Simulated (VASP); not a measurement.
# A VASP study of AlSiGeN (BLYP): structure first, properties next, part 3 of 4

What structure does AlSiGeN take at this level, and what are its properties? The cell is invented: it takes the structure of a Materials Project entry for AlSiCN (space group 156 there), with some of its atoms replaced by other elements, volume scaled by an estimate. It may not be a known or stable phase. The atoms of the start are displaced at random from the sites of a P3m1 cell.

VASP 6.6.1; BLYP; plane waves and PAW (Ge_d, Si, Al, N); invented cell.

So far. Step 3 (Relaxing cell and atoms (BLYP)): It ends with a largest force of 0.009 eV/Å and a pressure of 0.04 GPa. Step 4 (Single point with fields (BLYP)): In this run the pressure is 0.03 GPa, small enough to go on; single stress components reach 0.04 GPa.

### 5. Band structure (BLYP)

The mesh alone shows little of the dispersion and can miss band extrema, so KPOINTS_OPT adds a path through the symmetry points after the self-consistent cycle.

Input file INCAR:

```
SYSTEM = AlSiGeN
PREC = Accurate
ENCUT = 520
EDIFF = 1E-06
NELM = 100
ISMEAR = -1
SIGMA = 0.05
LREAL = .FALSE.
ALGO = Normal
GGA = B5
ALDAX = 1
AGGAX = 1
AGGAC = 1
ALDAC = 0
NBANDS = 27
LORBIT = 11
LWAVE = .FALSE.
LCHARG = .FALSE.
KPAR = 2
```

Input file POSCAR:

```
AlSiGeN
1.0
    3.5978112134     -0.0004366730     -0.0001905650
   -1.7992816656      3.1145046823      0.0008075674
   -0.0010477238      0.0007499925      5.9232994656
Ge Si Al N
1 1 1 1
Direct
    0.6663713559      0.3305081844      0.1210252945
    0.9997011946      0.9976041118      0.9455360730
    0.6664112613      0.3334706378      0.5472575936
    0.9996621882      0.9995760659      0.6351110388
```

Input file KPOINTS:

```
Automatic mesh
0
Gamma
7 7 4
0 0 0
```

Input file KPOINTS_OPT:

```
Line mode
16
Line-mode
Reciprocal
  0.50000000   0.00000000   0.00000000 X
  0.00000000   0.00000000   0.00000000 GAMMA

  0.00000000   0.00000000   0.00000000 GAMMA
  0.00000000   0.00000000  -0.50000000 Y

  0.50000000   0.00000000  -0.50000000 L
  0.00000000   0.00000000   0.00000000 GAMMA

  0.00000000   0.00000000   0.00000000 GAMMA
 -0.50000000   0.50000000   0.50000000 Z

  0.00000000   0.50000000   0.50000000 N
  0.00000000   0.00000000   0.00000000 GAMMA

  0.00000000   0.00000000   0.00000000 GAMMA
 -0.50000000   0.50000000   0.00000000 M

  0.00000000   0.50000000   0.00000000 R
  0.00000000   0.00000000   0.00000000 GAMMA
```

Potentials, in the order of the species: Ge_d, Si, Al and N (PBE family, release 64).

Launch:

```sh
$ mpirun -np 2 vasp_std
```

Log:

```text
[... set-up lines as in an earlier step ...]
 entering main loop
       N       E                     dE             d eps       ncg     rms          rms(c)
DAV:   1     0.192984115218E+03    0.19298E+03   -0.11313E+04  6957   0.173E+03
DAV:   2     0.809944375445E+01   -0.18488E+03   -0.17029E+03  5955   0.571E+02
DAV:   3    -0.218305650755E+02   -0.29930E+02   -0.29557E+02  6260   0.103E+02
DAV:   4    -0.229815058862E+02   -0.11509E+01   -0.11499E+01  6572   0.217E+01
DAV:   5    -0.230063588139E+02   -0.24853E-01   -0.24850E-01  6441   0.364E+00    0.947E+00
DAV:   6    -0.205838214799E+02    0.24225E+01   -0.96303E+00  6528   0.126E+01    0.432E+00
DAV:   7    -0.204658974157E+02    0.11792E+00   -0.10671E+00  6084   0.534E+00    0.247E+00
DAV:   8    -0.204358807928E+02    0.30017E-01   -0.17625E-01  6631   0.239E+00    0.622E-01
DAV:   9    -0.204355386301E+02    0.34216E-03   -0.21808E-02  6403   0.841E-01    0.238E-01
DAV:  10    -0.204362796367E+02   -0.74101E-03   -0.25833E-03  6110   0.250E-01    0.634E-02
DAV:  11    -0.204363287725E+02   -0.49136E-04   -0.16501E-04  6359   0.747E-02    0.321E-02
DAV:  12    -0.204363439105E+02   -0.15138E-04   -0.26815E-05  6083   0.318E-02    0.105E-02
DAV:  13    -0.204363458767E+02   -0.19662E-05   -0.33679E-06  6241   0.102E-02    0.279E-03
DAV:  14    -0.204363461145E+02   -0.23775E-06   -0.46923E-07  4811   0.473E-03
   1 F= -.20436346E+02 E0= -.20435372E+02  d E =-.194733E-02
 Start KPOINTS_OPT (optional k-point list driver)
k-point batch [1-99\112]
       N       E                     dE             ncg
DAV:   1     0.461672892647E+04   -0.37180E+05     6937
DAV:   2    -0.130347988802E+05   -0.17652E+05     5912
DAV:   3    -0.158286414921E+05   -0.27938E+04     6333
DAV:   4    -0.159339178913E+05   -0.10528E+03     6529
DAV:   5    -0.159363435137E+05   -0.24256E+01     6599
DAV:   6    -0.159364352516E+05   -0.91738E-01     6535
DAV:   7    -0.159364410091E+05   -0.57575E-02     7592
DAV:   8    -0.159364411052E+05   -0.96105E-04     6104
DAV:   9    -0.159364411100E+05   -0.47610E-05     4371
DAV:  10    -0.159364411103E+05   -0.34845E-06     3534
k-point batch [100-112\112]
       N       E                     dE             ncg
DAV:   1     0.350478273881E+05   -0.37190E+04      914
DAV:   2     0.327486064284E+05   -0.22992E+04      778
DAV:   3     0.323819020461E+05   -0.36670E+03      855
DAV:   4     0.323678701568E+05   -0.14032E+02      828
DAV:   5     0.323675578058E+05   -0.31235E+00      864
DAV:   6     0.323675469914E+05   -0.10814E-01      830
DAV:   7     0.323675463060E+05   -0.68547E-03     1029
DAV:   8     0.323675462962E+05   -0.97190E-05      782
DAV:   9     0.323675462957E+05   -0.49127E-06      557
```

Wall time 4.1 min (2 MPI ranks of AMD EPYC 7R43, shared host); peak memory 0.69 GiB.

OUTCAR, selected parts (step 5):

```text
   k-points           NKPTS =     99   k-points in BZ     NKDIM =     99   number of bands    NBANDS=     27

   NELECT =      26.0000    total number of electrons

 E-fermi :   7.0320

 k-point     1 :       0.0000    0.0000    0.0000
  band No.  band energies     occupation
    ...
      8      -0.8991      2.00000
      9       2.9473      2.00000
     10       2.9530      2.00000
     11       4.8114      2.00000
     12       5.8077      2.00000
     13       7.4403      0.00057
     14       7.4440      0.00053
     15      10.5432      0.00000
     16      10.6959      0.00000
     17      10.7109      0.00000
    ...

  Total        0.0124566      0.0165416      0.0181223      0.0007639     -0.0007311      0.0005766
  in kB        0.3007117      0.3993254      0.4374841      0.0184418     -0.0176505      0.0139188
  external PRESSURE =       0.3791737 kB  Pullay stress =       0.0000000 kB

 POSITION                                       TOTAL-FORCE (eV/Angst)
 -----------------------------------------------------------------------------------
      1.80267      1.02917      0.71701        -0.003519      0.005802      0.005616
      1.80077      3.10732      5.60131        -0.002613      0.004810     -0.004640
      1.79704      1.03872      3.24171         0.003428     -0.007423     -0.001846
      1.79741      3.11322      3.76257         0.002704     -0.003189      0.000869
 -----------------------------------------------------------------------------------
    total drift:                               -0.000081      0.000384      0.000577

  FREE ENERGIE OF THE ION-ELECTRON SYSTEM (eV)
  ---------------------------------------------------
  free  energy   TOTEN  =       -20.4363461145 eV

  energy  without entropy=      -20.4343987887  energy(sigma->0) =      -20.43537245

[... 8 parts as in an earlier step ...]

[... 8 further parts left out ...]
```

Spin-orbit coupling is off here; it would split degenerate levels.

This step gave:

* bands: 27
* pressure: 0.03792 GPa

Electronic bands along the path, in eV, zero at the Fermi level; # counts the bands kept in this run:

```csv
point,#3,#4,#5,#6,#7,#8,#9,#10
X,-5.53,-4.82,-3.38,-1.40,0.74,2.18,2.76,4.61
0.53 of the way,-4.44,-3.12,-2.50,-0.63,0.45,2.44,4.07,4.78
Γ,-4.08,-2.22,-1.22,0.41,0.41,3.51,3.66,3.68
0.53 of the way,-4.07,-3.79,-0.01,0.33,0.34,3.38,3.86,3.87
Y,-4.06,-4.05,0.27,0.28,0.68,2.82,4.10,4.10
jump to L,-4.74,-4.61,-2.37,-1.71,0.74,1.50,2.45,3.61
0.47 of the way,-4.49,-4.09,-2.62,-0.94,0.82,2.94,3.42,3.95
Γ,-4.08,-2.22,-1.22,0.41,0.41,3.51,3.66,3.68
0.47 of the way,-4.42,-3.74,-2.33,-0.74,1.00,2.19,3.58,4.72
Z,-4.74,-4.61,-2.36,-1.70,0.74,1.51,2.45,3.61
jump to N,-4.74,-4.62,-2.37,-1.71,0.75,1.50,2.45,3.61
0.47 of the way,-4.48,-4.08,-2.62,-0.94,0.82,2.94,3.42,3.95
Γ,-4.08,-2.22,-1.22,0.41,0.41,3.51,3.66,3.68
0.47 of the way,-4.44,-3.12,-2.50,-0.63,0.45,2.44,4.08,4.78
M,-5.53,-4.82,-3.38,-1.40,0.74,2.19,2.77,4.62
jump to R,-5.53,-4.82,-3.37,-1.41,0.74,2.16,2.76,4.61
0.47 of the way,-4.51,-3.67,-2.60,-0.80,0.65,2.33,3.71,4.82
Γ,-4.08,-2.22,-1.22,0.41,0.41,3.51,3.66,3.68
```

Of the projections kept (Ge, Si, Al, N), the largest for each band there, as a share of the weight inside these atoms' spheres; weight between the spheres isn't counted:

```csv
point,#3,#4,#5,#6,#7,#8,#9,#10
X,N 0.44,N 0.79,Ge 0.52,Ge 0.56,Al 0.45,N 0.46,Ge 0.42,Ge 0.45
Γ,N 0.89,N 0.53,Al 0.46,Ge 0.62,Ge 0.62,Ge 0.49,Si 0.44,Si 0.45
Y,N 0.90,N 0.90,Ge 0.62,Ge 0.62,Al 0.46,N 0.41,Ge 0.53,Ge 0.53
L,N 0.82,N 0.59,Ge 0.51,Ge 0.59,Ge 0.27,Ge 0.43,Ge 0.44,Al 0.42
Γ,N 0.89,N 0.53,Al 0.46,Ge 0.62,Ge 0.62,Ge 0.49,Si 0.44,Si 0.45
Z,N 0.82,N 0.59,Ge 0.51,Ge 0.59,Ge 0.27,Ge 0.43,Ge 0.44,Al 0.42
```

There is no gap at this level.

### 6. Density of states (BLYP)

Here the states are counted by energy and projected on the atoms. The mesh is finer than in the run before.

INCAR: that of step 5 with these lines changed.

```diff
@@ -5,3 +5,3 @@
 NELM = 100
-ISMEAR = -1
+ISMEAR = -5
 SIGMA = 0.05
@@ -19 +19,2 @@
 KPAR = 2
+NEDOS = 2001
```

POSCAR is that of step 5.

Input file KPOINTS:

```
Automatic mesh
0
Gamma
11 11 6
0 0 0
```

Launch:

```sh
$ mpirun -np 2 vasp_std
```

Log:

```text
[... set-up lines as in an earlier step ...]
 entering main loop
       N       E                     dE             d eps       ncg     rms          rms(c)
DAV:   1     0.193729037797E+03    0.19373E+03   -0.11347E+04 25634   0.173E+03
DAV:   2     0.770333925500E+01   -0.18603E+03   -0.17178E+03 22159   0.576E+02
DAV:   3    -0.218485277176E+02   -0.29552E+02   -0.29213E+02 23298   0.102E+02
DAV:   4    -0.229781927610E+02   -0.11297E+01   -0.11288E+01 23995   0.215E+01
DAV:   5    -0.230029863236E+02   -0.24794E-01   -0.24792E-01 24091   0.362E+00    0.946E+00
DAV:   6    -0.205731294712E+02    0.24299E+01   -0.96706E+00 24257   0.125E+01    0.426E+00
DAV:   7    -0.204626478058E+02    0.11048E+00   -0.10372E+00 22118   0.523E+00    0.247E+00
DAV:   8    -0.204349705167E+02    0.27677E-01   -0.18764E-01 24539   0.246E+00    0.575E-01
DAV:   9    -0.204326088571E+02    0.23617E-02   -0.29496E-02 23832   0.986E-01    0.260E-01
DAV:  10    -0.204333809984E+02   -0.77214E-03   -0.32995E-03 22326   0.293E-01    0.757E-02
DAV:  11    -0.204334017654E+02   -0.20767E-04   -0.20479E-04 23816   0.901E-02    0.301E-02
DAV:  12    -0.204334284513E+02   -0.26686E-04   -0.29925E-05 21771   0.282E-02    0.113E-02
DAV:  13    -0.204334362959E+02   -0.78446E-05   -0.35227E-06 23960   0.111E-02    0.336E-03
DAV:  14    -0.204334335002E+02    0.27957E-05   -0.51200E-07 17162   0.405E-03    0.151E-03
DAV:  15    -0.204334344235E+02   -0.92329E-06   -0.77658E-08 12216   0.207E-03
   1 F= -.20433434E+02 E0= -.20433434E+02  d E =0.000000E+00
 -----------------------------------------------------------------------------
|                                                                             |
|           W    W    AA    RRRRR   N    N  II  N    N   GGGG   !!!           |
|           W    W   A  A   R    R  NN   N  II  NN   N  G    G  !!!           |
|           W    W  A    A  R    R  N N  N  II  N N  N  G       !!!           |
|           W WW W  AAAAAA  RRRRR   N  N N  II  N  N N  G  GGG   !            |
|           WW  WW  A    A  R   R   N   NN  II  N   NN  G    G                |
|           W    W  A    A  R    R  N    N  II  N    N   GGGG   !!!           |
|                                                                             |
|     Tetrahedron method does not include variations of the Fermi             |
|     occupations, so forces and stress will be inaccurate. We suggest        |
|     using a different smearing scheme ISMEAR = 1 or 2 for metals in         |
|     relaxations.                                                            |
|                                                                             |
 -----------------------------------------------------------------------------
```

The job ended after 9.6 min (2 MPI ranks; peak memory 1.3 GiB).

Parts of OUTCAR (step 6):

```text
   k-points           NKPTS =    364   k-points in BZ     NKDIM =    364   number of bands    NBANDS=     27

   NELECT =      26.0000    total number of electrons

 E-fermi :   7.1260

 k-point     1 :       0.0000    0.0000    0.0000
  band No.  band energies     occupation
    ...
      9       2.9334      2.00000
     10       2.9392      2.00000
     11       4.8087      2.00000
     12       5.8002      2.00000
     13       7.4509      0.76212
     14       7.4523      0.00000
     15      10.5498      0.00000
     16      10.7001      0.00000
     17      10.7164      0.00000
     18      12.0063      0.00000
    ...

  Total        0.0209401      0.0098113     -0.0414038     -0.0028394     -0.0159658      0.0105087
  in kB        0.5055100      0.2368527     -0.9995175     -0.0685442     -0.3854267      0.2536880
  external PRESSURE =      -0.0857183 kB  Pullay stress =       0.0000000 kB

 POSITION                                       TOTAL-FORCE (eV/Angst)
 -----------------------------------------------------------------------------------
      1.80267      1.02917      0.71701         0.005014     -0.007848      0.002991
      1.80077      3.10732      5.60131        -0.010001      0.017217      0.016714
      1.79704      1.03872      3.24171         0.003162     -0.007032     -0.024223
      1.79741      3.11322      3.76257         0.001825     -0.002338      0.004518
 -----------------------------------------------------------------------------------
    total drift:                               -0.000082      0.000385      0.000688

  FREE ENERGIE OF THE ION-ELECTRON SYSTEM (eV)
  ---------------------------------------------------
  free  energy   TOTEN  =       -20.4334344235 eV

  energy  without entropy=      -20.4334344235  energy(sigma->0) =      -20.43343442

[... 6 parts as in an earlier step ...]

[... 10 further parts left out ...]
```

With tetrahedra the forces and stress of a metal are not exact derivatives of the energy.

Numbers from this step:

| Property | Result |
| --- | --- |
| SCF cycles | 15 |
| irreducible k-points | 364 |
| free energy (TOTEN) | -20.43 eV |
| Fermi energy | 7.126 eV |
| pressure | -0.008572 GPa |
| DOS at the Fermi level, one point of the energy grid | 0.4011 states/eV/cell |

[end of part 3 of 4]

[Lines on the potential files, build, host, timing and source positions are cut from VASP's logs without a mark.]

[Logs are printed without paths, hosts, clocks, repeated set-up lines and the standing remarks that a program may print on its own settings, such as how far it seeks lower states.]

[Hosts, paths, dates, database ids (printed as entryN), source tags and the programs' standing remarks are cut or masked in the printed files.]

[A measured line is paired with the nearest computed mode of its activity, which favours agreement.]

[In band tables of VASP the shares of atoms and orbitals are scaled to a sum of 1 inside the atoms' spheres.]
